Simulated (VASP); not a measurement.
# KBr, self-consistent run: which settings are enough?

KBr, molecule in box, 2 atoms in the cell. PBE; PAW potentials K_sv, Br (PBE set). VASP 6.6.1. The cell is changed on purpose: last atom moved by 0.08 Å along z.

Wanted: energy within 2 meV/atom; forces within 0.01 eV/Å.

What the run is for: forces; Accuracy asked: standard.

POSCAR:
```
KBr
1.0
   12.0000000000      0.0000000000      0.0000000000
    0.0000000000     10.0000000000      0.0000000000
    0.0000000000      0.0000000000     11.0000000000
K Br
1 1
Direct
    0.6021041700      0.4591400000      0.5586681800
    0.4000625000      0.5450600000      0.4547863700
```

The series start from Plane-wave cutoff (eV): 340; Precision mode (PREC): Accurate; Electronic threshold (eV): 1e-6; Bands in all (NBANDS): 18; Aspherical gradient terms in the spheres (LASPH): yes; Projection operators (LREAL): Auto, ROPT -0.00025; Electronic algorithm: ALGO=Normal; Density mixing: defaults; Use of symmetry (ISYM): defaults. Each series keeps the choices made before it, and each single choice may use up half of a tolerance.

## Plane-wave cutoff (eV)

| Plane-wave cutoff (eV) | Energy less reference (meV/atom) | Forces, largest deviation (eV/Å) | SCF iterations | Time (s) |
|---|---|---|---|---|
| 260 | 0.7 | 0.003 | 29 | 33 |
| 300 | 0.8 | 0.002 | 28 | 43 |
| 340 | 0.7 | 0.002 | 27 | 45 |
| 390 | 0.7 | 0.004 | 27 | 55 |
| 470 | 0.6 | 0.001 | 27 | 83 |
| 590 (reference) | 0.0 | 0.000 | 28 | 109 |

Chosen: 260, the loosest value from which every tighter one stays within half of the tolerance.

## Precision mode (PREC)

| Precision mode (PREC) | Energy less reference (meV/atom) | Forces, largest deviation (eV/Å) | SCF iterations | Time (s) |
|---|---|---|---|---|
| SingleN | 3.3 | 0.009 | 28 | 8.2 |
| Normal | 0.0 | 0.004 | 28 | 14 |
| Accurate (reference) | 0.0 | 0.000 | 29 | 33 |

Chosen: Normal.

## Electronic threshold (eV)

| Electronic threshold (eV) | Energy less reference (meV/atom) | Forces, largest deviation (eV/Å) | SCF iterations | Time (s) |
|---|---|---|---|---|
| 0.001 | 0.3 | 0.001 | 19 | 9.2 |
| 0.0001 | 0.0 | 0.000 | 21 | 9.9 |
| 1e-5 | 0.0 | 0.000 | 23 | 11 |
| 1e-6 | 0.0 | 0.000 | 28 | 14 |
| 1e-7 | 0.0 | 0.000 | 30 | 16 |
| 1e-8 (reference) | 0.0 | 0.000 | 32 | 16 |

Chosen: 0.001.

## Bands in all (NBANDS)

| Bands in all (NBANDS) | Energy less reference (meV/atom) | Forces, largest deviation (eV/Å) | SCF iterations | Time (s) |
|---|---|---|---|---|
| 9 | -0.2 | 0.002 | 20 | 8.0 |
| 10 | -0.2 | 0.002 | 20 | 8.2 |
| 12 | 0.0 | 0.003 | 19 | 8.1 |
| 14 | -0.2 | 0.004 | 20 | 8.7 |
| 18 | 0.0 | 0.004 | 19 | 9.2 |
| 28 (reference) | 0.0 | 0.000 | 19 | 10 |

Chosen: 9.

## Aspherical gradient terms in the spheres (LASPH)

| Aspherical gradient terms in the spheres (LASPH) | Energy less reference (meV/atom) | Forces, largest deviation (eV/Å) | SCF iterations | Time (s) |
|---|---|---|---|---|
| yes | 0.0 | 0.000 | 20 | 8.0 |
| no | 0.0 | 0.000 | 20 | 6.0 |

Chosen: yes; no other choice that stays within half of the tolerance saves 30 % of the time.

## Projection operators (LREAL)

| Projection operators (LREAL) | Energy less reference (meV/atom) | Forces, largest deviation (eV/Å) | SCF iterations | Time (s) |
|---|---|---|---|---|
| Auto, ROPT -0.005 | 1.8 | 0.063 | 20 | 8.2 |
| Auto, ROPT -0.002 | 2.1 | 0.022 | 20 | 8.7 |
| Auto, ROPT -0.001 | 1.3 | 0.007 | 20 | 8.1 |
| Auto, ROPT -0.0005 | 0.3 | 0.001 | 20 | 7.9 |
| Auto, ROPT -0.00025 | -0.4 | 0.002 | 20 | 8.0 |
| Auto, ROPT -0.0001 | 0.0 | 0.001 | 20 | 9.3 |
| False (reference) | 0.0 | 0.000 | 20 | 9.4 |

Chosen: Auto, ROPT -0.0005.

## Electronic algorithm

| Electronic algorithm | Energy less reference (meV/atom) | Forces, largest deviation (eV/Å) | SCF iterations | Time (s) |
|---|---|---|---|---|
| ALGO=Normal | 0.0 | 0.000 | 20 | 7.9 |
| ALGO=Fast | 1.9 | 0.020 | 18 | 7.8 |
| ALGO=VeryFast | no result | no result | 120 | 58 |
| ALGO=All ISEARCH=1 | 0.1 | 0.066 | 17 | 9.2 |
| ALGO=All ISEARCH=0 | 0.1 | 0.066 | 17 | 8.9 |
| ALGO=Damped TIME=0.4 | 0.6 | 0.021 | 19 | 6.9 |
| ALGO=Damped TIME=0.1 | 1.3 | 0.053 | 28 | 9.9 |

Chosen: ALGO=Normal.

All of these runs have EDIFF = 0.001, as chosen above.

## Density mixing

| Density mixing | Energy less reference (meV/atom) | Forces, largest deviation (eV/Å) | SCF iterations | Time (s) |
|---|---|---|---|---|
| defaults | 0.0 | 0.000 | 20 | 7.9 |
| AMIN=0.01 | 0.0 | 0.001 | 20 | 7.8 |
| AMIX=0.2 AMIN=0.01 | 0.2 | 0.003 | 21 | 8.2 |
| BMIX=3.0 AMIN=0.01 | 11.3 | 0.014 | 24 | 9.7 |
| AMIX=0.1 BMIX=0.0001 | 0.5 | 0.012 | 15 | 5.7 |
| AMIX=0.4 AMIN=0.6 IMIX=2 | 1.9 | 0.007 | 20 | 7.4 |
| MIXPRE=0 | 0.4 | 0.001 | 21 | 8.1 |
| INIMIX=0 | -0.1 | 0.007 | 13 | 4.7 |

Chosen: defaults.

All of these runs have EDIFF = 0.001, as chosen above.

## Use of symmetry (ISYM)

| Use of symmetry (ISYM) | Energy less reference (meV/atom) | Forces, largest deviation (eV/Å) | SCF iterations | Time (s) |
|---|---|---|---|---|
| defaults | 0.0 | 0.000 | 20 | 7.9 |
| ISYM=1 | 0.0 | 0.000 | 20 | 7.9 |
| ISYM=0 | 0.0 | 0.000 | 20 | 8.1 |
| ISYM=-1 | 0.0 | 0.000 | 20 | 7.6 |

Chosen: defaults.

## All choices together

| Input | Energy less reference (meV/atom) | Forces, largest deviation (eV/Å) | Time (s) |
|---|---|---|---|
| the program's defaults (naive) | 8.1 | 0.004 | 6.9 |
| chosen settings | 1.0 | 0.002 | 7.9 |
| reference settings throughout | 0.0 | 0.000 | 132 |

The tolerance is met.

Values of the reference run: Forces: 0.09058, -0.04673, 0.04967, -0.09058, 0.04673, -0.04967 eV/Å.

## The input

INCAR:
```
ALGO     = Normal         # electronic algorithm
EDIFF    = 0.001          # SCF threshold, eV
EFERMI   = MIDGAP       
ENCUT    = 260            # plane-wave cutoff, eV
GGA      = PE             # functional
GGA_COMPAT= False        
ISIF     = 0              # what is computed and relaxed
ISMEAR   = 0              # smearing method
LASPH    = True           # aspherical terms in the spheres
LCHARG   = False          # write CHGCAR
LREAL    = Auto         
LWAVE    = False          # write WAVECAR
NBANDS   = 9              # bands
NELM     = 120            # most SCF steps
NELMDL   = -8           
PREC     = Normal         # precision mode
ROPT     = -0.0005 -0.0005
SIGMA    = 0.03           # smearing width, eV
```

KPOINTS:
```
k-points
0
Gamma
  1 1 1
```

Commands:
```
cat potpaw_PBE.64/K_sv/POTCAR potpaw_PBE.64/Br/POTCAR > POTCAR
mpirun -np 1 vasp_gam > vasp.out
```

The chosen input took VASP 6.6.1 7.9 s on 1 core (Intel Xeon Platinum 8488C (Sapphire Rapids)), a shared host.

## An input that fails: smearing far too wide

It runs to its end, but against the unchanged starting input it is off by 172.6 meV/atom in the energy, 0.387 eV/Å in the forces.

Changes against the starting input:
```
- SIGMA = 0.03
- NELM = 120
+ SIGMA = 2.0
+ NELM = 97
```
